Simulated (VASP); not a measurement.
## VASP 6.6.1 run: SrO

INCAR

```
IBRION = -1
LASPH = .TRUE.
METAGGA = R2SCAN
NBANDS = 15
ALGO = Damped
NELM = 86
ISMEAR = 0
ISIF = 2
TIME = 4
SIGMA = 0.01
NSW = 0
LCHARG = .FALSE.
EDIFF = 1E-7
LWAVE = .FALSE.
ENCUT = 520
PREC = Accurate
LREAL = .FALSE.
```

KPOINTS

```
KPOINTS created by Atomic Simulation Environment
0
Gamma
8 8 8
0 0 0
```

POSCAR

```
Sr O
 1.0000000000000000
     0.0000000000000000    2.5798923258751905    2.5798923258751905
     2.5798923258751905    0.0000000000000000    2.5798923258751905
     2.5798923258751905    2.5798923258751905    0.0000000000000000
 Sr  O
   1   1
Cartesian
 -0.0000000000000000 -0.0000000000000000 -0.0000000000000000
  2.5798923258751905  2.5798923258751905  2.5798923258751905
```

The recommended PBE PAW datasets give the neutral cell 16 valence electrons.

Command

```
mpirun -np 1 vasp_std
```

Problem. Predict the outcome of this run.

Solution. It didn't converge.

OSZICAR

```
N       E                     dE             d eps       ncg     rms           ort
DAV:   1     0.972484723085E+02    0.97248E+02   -0.92571E+03   435   0.112E+03
DAV:   2    -0.239215687748E+02   -0.12117E+03   -0.10873E+03   435   0.279E+02
DAV:   3    -0.337292369251E+02   -0.98077E+01   -0.93979E+01   435   0.788E+01
DAV:   4    -0.346007607764E+02   -0.87152E+00   -0.84944E+00   435   0.238E+01
DAV:   5    -0.347036503969E+02   -0.10289E+00   -0.10122E+00   435   0.745E+00
SDA:   6    -0.232955247792E+02    0.11408E+02   -0.67564E+02   435   0.169E+02   0.000E+00
DMP:   7     0.181175169824E+03    0.20447E+03   -0.15433E+04   435   0.377E+03  -0.507E+02
DMP:   8     0.457945229436E+03    0.27677E+03   -0.26116E+04   435   0.636E+03  -0.982E+02
DMP:   9     0.491816193200E+03    0.33871E+02   -0.41577E+04   435   0.102E+04  -0.136E+03
DMP:  10     0.606710830486E+03    0.11489E+03   -0.50176E+04   435   0.122E+04  -0.172E+03
...
DMP:  78     0.277530136420E+03    0.13446E+02   -0.68911E+03   435   0.159E+03  -0.754E+02
DMP:  79     0.265581582309E+03   -0.11949E+02    0.25656E+04   435  -0.551E+03   0.524E+03
DMP:  80     0.278281583139E+03    0.12700E+02   -0.62222E+03   435   0.145E+03  -0.623E+02
DMP:  81     0.267332732479E+03   -0.10949E+02    0.42874E+04   435  -0.925E+03   0.857E+03
DMP:  82     0.278149064248E+03    0.10816E+02   -0.61239E+03   435   0.143E+03  -0.604E+02
DMP:  83     0.269108852419E+03   -0.90402E+01    0.86956E+04   435  -0.188E+04   0.170E+04
DMP:  84     0.278277702798E+03    0.91689E+01   -0.31673E+03   435   0.786E+02  -0.312E+01
DMP:  85     0.270555302693E+03   -0.77224E+01    0.10496E+06   435  -0.228E+05   0.202E+05
DMP:  86     0.279300180801E+03    0.87449E+01   -0.91684E+03   435   0.209E+03  -0.117E+03
   1 F= 0.27930018E+03 E0= 0.27930029E+03  d E =-.210333E-03
```

Standard output (part)

```
POSCAR found type information on POSCAR SrO
 POSCAR found :  2 types and       2 ions
 LDA part: xc-table for (None), standard interpolation
 POSCAR, INCAR and KPOINTS ok, starting setup
 WAVECAR not read
 entering main loop
 final diagonalization occupied
|     The electronic self-consistency was not achieved in the given           |
|     number of steps (NELM). The forces and other quantities evaluated       |
|     might not be reliable so examine the results carefully. If you find     |
|     spurious results, we suggest increasing NELM, if you were close to      |
|     convergence or switching to a different ALGO or adjusting the           |
|     density mixing parameters otherwise.                                    |
```

The fault: damping step far too long.

The VASP run behind this (2 atoms in its input) lasted 4.5 min of wall time on one MPI rank of Intel Xeon Platinum 8488C. The host was shared, so the time is rough.
